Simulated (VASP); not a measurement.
Here is the system:

```
MnSb
1.0
    2.05265    -3.55529     0.00000
    2.05265     3.55529     0.00000
    0.00000     0.00000     5.60883
Mn Sb
2 2
Direct
  0.00000   0.00000   0.50000
  0.00000   0.00000   0.00000
  0.33333   0.66667   0.25000
  0.66667   0.33333   0.75000
```
Starting moments (μB, in the order of the record's atoms Mn Mn Sb Sb): 2.9 2.9 -0.1 -0.1.

All values below come from rev-vdW-DF2, VASP's PBE PAW potentials (set 64) (plane waves; VASP). Settings: 520 eV cut-off, 9×9×6 Γ-centred mesh, first-order Methfessel-Paxton smearing of 0.10 eV, potentials Mn_pv Sb.

Q: Give the stress tensor in GPa (positive for a compressed cell).

A: 
```
-2.68   0.00   0.00
 0.00  -2.68   0.00
 0.00   0.00  -2.60
```
The pressure is its mean diagonal, -2.66 GPa.

The compound is MnSb in the NiAs type structure. This cell is one point of a volume scan, at 1.06 of the reference volume.
